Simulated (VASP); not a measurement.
All values below come from LDA (Ceperley-Alder, Perdew-Zunger), VASP's LDA PAW potentials (set 64) (plane waves; VASP).

The input files of a VASP run:

INCAR:
```
! general
SYSTEM =MoN
PREC   =Accurate
ENCUT  =520
LREAL  =F
LASPH  =T

! electronic loop
EDIFF  =1E-6
NELM   =100
ALGO   =Normal
LMAXMIX=4

! smearing
ISMEAR =1
SIGMA  =0.1

! ions
IBRION =2
NSW    =60
ISIF   =3
EDIFFG =-0.02

! output
LWAVE  =F
LCHARG =F
```

POSCAR:
```
MoN
1.0
  2.8255116533   0.0000000000   0.0000000000
 -1.4127558267   2.4469650096   0.0000000000
  0.0000000000   0.0000000000   5.5943699480
Mo N
2 2
Cart
  0.0000000000   0.0000000000   0.0000000000
  0.0000000000   0.0000000000   2.7971849740
 -0.0000014128   1.6313108221   1.3985924870
  1.4127572394   0.8156541875   4.1957774610
```

### KPOINTS
```
Automatic mesh
0
Gamma
11 11 5
0 0 0
```

POTCAR, in this order: Mo_sv N (LDA.64 set). Program: vasp_std.

The run wrote:

### OUTCAR
```
 ion  position               nearest neighbor table
   1  0.000  0.000  0.000-   3 2.15   4 2.15   4 2.15   3 2.15   4 2.15   3 2.15   2 2.80   2 2.80
  LATTYP: Found a hexagonal cell.
 ALAT       =     2.8255116533
 C/A-ratio  =     1.9799493453
 Subroutine PRICEL returns:
 Original cell was already a primitive cell.
 Subroutine GETGRP returns: Found 24 space group operations
The static configuration has the point symmetry D_3d.
 The point group associated with its full space group is D_6h.
The dynamic configuration has the point symmetry D_3d.
 Subroutine INISYM returns: Found 24 space group operations
 Subroutine IBZKPT returns following result:
 Found     48 irreducible k-points:

 Following reciprocal coordinates:
            Coordinates               Weight
  0.000000  0.000000  0.000000      1.000000
  0.090909  0.000000  0.000000      6.000000
  0.181818 -0.000000  0.000000      6.000000
  0.272727  0.000000  0.000000      6.000000
  0.363636  0.000000  0.000000      6.000000
  0.454545  0.000000  0.000000      6.000000
  0.090909  0.090909  0.000000      6.000000
  0.181818  0.090909  0.000000     12.000000
  0.272727  0.090909  0.000000     12.000000
  0.363636  0.090909  0.000000     12.000000
  0.454545  0.090909  0.000000      6.000000
  0.181818  0.181818  0.000000      6.000000
  0.272727  0.181818  0.000000     12.000000
  0.363636  0.181818  0.000000     12.000000
  0.272727  0.272727  0.000000      6.000000
  0.363636  0.272727  0.000000      6.000000
  0.000000  0.000000  0.200000      2.000000
  0.090909  0.000000  0.200000     12.000000
  0.181818 -0.000000  0.200000     12.000000
  0.272727  0.000000  0.200000     12.000000
  0.363636  0.000000  0.200000     12.000000
  0.454545  0.000000  0.200000     12.000000
  0.090909  0.090909  0.200000     12.000000
  0.181818  0.090909  0.200000     24.000000
  0.272727  0.090909  0.200000     24.000000
  0.363636  0.090909  0.200000     24.000000
  0.454545  0.090909  0.200000     12.000000
  0.181818  0.181818  0.200000     12.000000
  0.272727  0.181818  0.200000     24.000000
  0.363636  0.181818  0.200000     24.000000
  0.272727  0.272727  0.200000     12.000000
  0.363636  0.272727  0.200000     12.000000
  0.000000  0.000000  0.400000      2.000000
  0.090909  0.000000  0.400000     12.000000
  0.181818 -0.000000  0.400000     12.000000
  0.272727  0.000000  0.400000     12.000000
  0.363636  0.000000  0.400000     12.000000
  0.454545  0.000000  0.400000     12.000000
  0.090909  0.090909  0.400000     12.000000
  0.181818  0.090909  0.400000     24.000000
   k-points           NKPTS =     48   k-points in BZ     NKDIM =     48   number of bands    NBANDS=     23
   number of dos      NEDOS =    301   number of ions     NIONS =      4
   total plane-waves  NPLWV =  24192
   dimension x,y,z NGX =    24 NGY =   24 NGZ =   42
   dimension x,y,z NGXF=    48 NGYF=   48 NGZF=   84
   ions per type =               2   2
   PREC   = accura    normal or accurate (medium, high low for compatibility)
   ISTART =      0    job   : 0-new  1-cont  2-samecut
   ICHARG =      2    charge: 1-file 2-atom 10-const
   ISPIN  =      1    spin polarized calculation?
   LNONCOLLINEAR =      F non collinear calculations
   LSORBIT =      F    spin-orbit coupling
   INIWAV =      1    electr: 0-lowe 1-rand  2-diag
   ENCUT  =  520.0 eV  38.22 Ry    6.18 a.u.   5.25  5.25 10.40*2*pi/ulx,y,z
   NELM   =    100;   NELMIN=  2; NELMDL= -5     # of ELM steps
   EDIFF  = 0.1E-05   stopping-criterion for ELM
   LREAL  =      F    real-space projection
   NLSPLINE    = F    spline interpolate recip. space projectors
...
```

### OSZICAR
```
       N       E                     dE             d eps       ncg     rms          rms(c)
DAV:   1     0.393499025793E+03    0.39350E+03   -0.22610E+04  2208   0.174E+03
DAV:   2    -0.297727337617E+02   -0.42327E+03   -0.41808E+03  2490   0.513E+02
DAV:   3    -0.508966557948E+02   -0.21124E+02   -0.20808E+02  2883   0.107E+02
DAV:   4    -0.511822057304E+02   -0.28555E+00   -0.28538E+00  2404   0.117E+01
DAV:   5    -0.511857749357E+02   -0.35692E-02   -0.35688E-02  2776   0.114E+00    0.473E+01
DAV:   6    -0.457334364381E+02    0.54523E+01   -0.48099E+01  2553   0.437E+01    0.122E+01
DAV:   7    -0.452559500197E+02    0.47749E+00   -0.65339E+00  2537   0.154E+01    0.112E+01
DAV:   8    -0.451245360627E+02    0.13141E+00   -0.76805E-01  2684   0.618E+00    0.100E+00
DAV:   9    -0.451230852389E+02    0.14508E-02   -0.21130E-02  2573   0.125E+00    0.258E-01
DAV:  10    -0.451227069361E+02    0.37830E-03   -0.42635E-03  2617   0.565E-01    0.105E-01
DAV:  11    -0.451226387609E+02    0.68175E-04   -0.92981E-04  2602   0.182E-01    0.479E-02
DAV:  12    -0.451226278427E+02    0.10918E-04   -0.57597E-05  2637   0.486E-02    0.685E-03
DAV:  13    -0.451226275484E+02    0.29428E-06   -0.63389E-06  2172   0.141E-02
   1 F= -.45122628E+02 E0= -.45122681E+02  d E =-.451226E+02
       N       E                     dE             d eps       ncg     rms          rms(c)
DAV:   1    -0.451520297030E+02   -0.29402E-01   -0.12678E+00  2262   0.107E+01    0.992E-01
DAV:   2    -0.451313972368E+02    0.20632E-01   -0.54889E-02  2432   0.180E+00    0.467E-01
DAV:   3    -0.451248083907E+02    0.65888E-02   -0.24599E-02  2663   0.114E+00    0.234E-01
DAV:   4    -0.451247693451E+02    0.39046E-04   -0.82173E-04  2294   0.239E-01    0.114E-01
DAV:   5    -0.451247617469E+02    0.75982E-05   -0.61633E-05  2721   0.651E-02    0.226E-02
DAV:   6    -0.451247563997E+02    0.53472E-05   -0.15168E-05  2642   0.276E-02    0.475E-03
DAV:   7    -0.451247563656E+02    0.34143E-07   -0.85028E-07  1293   0.755E-03
   2 F= -.45124756E+02 E0= -.45125076E+02  d E =-.212882E-02
       N       E                     dE             d eps       ncg     rms          rms(c)
DAV:   1    -0.451273295444E+02   -0.25731E-02   -0.10011E-01  2270   0.300E+00    0.279E-01
DAV:   2    -0.451256829730E+02    0.16466E-02   -0.43516E-03  2425   0.509E-01    0.132E-01
DAV:   3    -0.451251646950E+02    0.51828E-03   -0.19944E-03  2642   0.323E-01    0.636E-02
DAV:   4    -0.451251619154E+02    0.27797E-05   -0.63388E-05  2280   0.680E-02    0.310E-02
DAV:   5    -0.451251614265E+02    0.48885E-06   -0.52293E-06  2351   0.186E-02
   3 F= -.45125161E+02 E0= -.45125425E+02  d E =-.253388E-02
```

**OUTCAR**
```
------------------------ aborting loop because EDIFF is reached ----------------------------------------
  FORCE on cell =-STRESS in cart. coord.  units (eV):
  Direction    XX          YY          ZZ          XY          YZ          ZX
  --------------------------------------------------------------------------------------
  Total       -0.0140570     -0.0140570     -0.0497839      0.0000000      0.0000000      0.0000000
  in kB       -0.5829482     -0.5829483     -2.0645551      0.0000000      0.0000000      0.0000000
  external PRESSURE =      -1.0768172 kB  Pullay stress =       0.0000000 kB
  volume of cell :       38.63
      direct lattice vectors                 reciprocal lattice vectors
     2.816892692  0.000000000 -0.000000000     0.355001099  0.204959968  0.000000000
    -1.408446346  2.439500768  0.000000000    -0.000000000  0.409919936  0.000000000
    -0.000000000 -0.000000000  5.622141144     0.000000000 -0.000000000  0.177868178
  FREE ENERGIE OF THE ION-ELECTRON SYSTEM (eV)
  ---------------------------------------------------
  free  energy   TOTEN  =       -45.1251614265 eV

  energy  without entropy=      -45.1259511261  energy(sigma->0) =      -45.12542466

 reached required accuracy - stopping structural energy minimisation
```
(Selected blocks of OUTCAR.)

**CONTCAR**
```
MoN
   1.00000000000000
     2.8168926915271415    0.0000000000001761   -0.0000000000000000
    -1.4084463458132657    2.4395007684769476    0.0000000000000000
    -0.0000000000000000   -0.0000000000000000    5.6221411441968963
  Mo              N
     2     2
Direct
     0.0000000000000000    0.0000000000000000    0.0000000000000000
     0.0000000000000000    0.0000000000000000    0.5000000000000000
     0.3333330000000032    0.6666669999999968    0.2500000000000000
     0.6666669999999968    0.3333330000000032    0.7500000000000000
```

The structure was generated: MoN was put into the NiAs type type (P6_3/mmc), which need not be its known phase. This run relaxes it. Symmetry was kept, so distortions that lower it aren't found. The start is the result of an earlier pass.
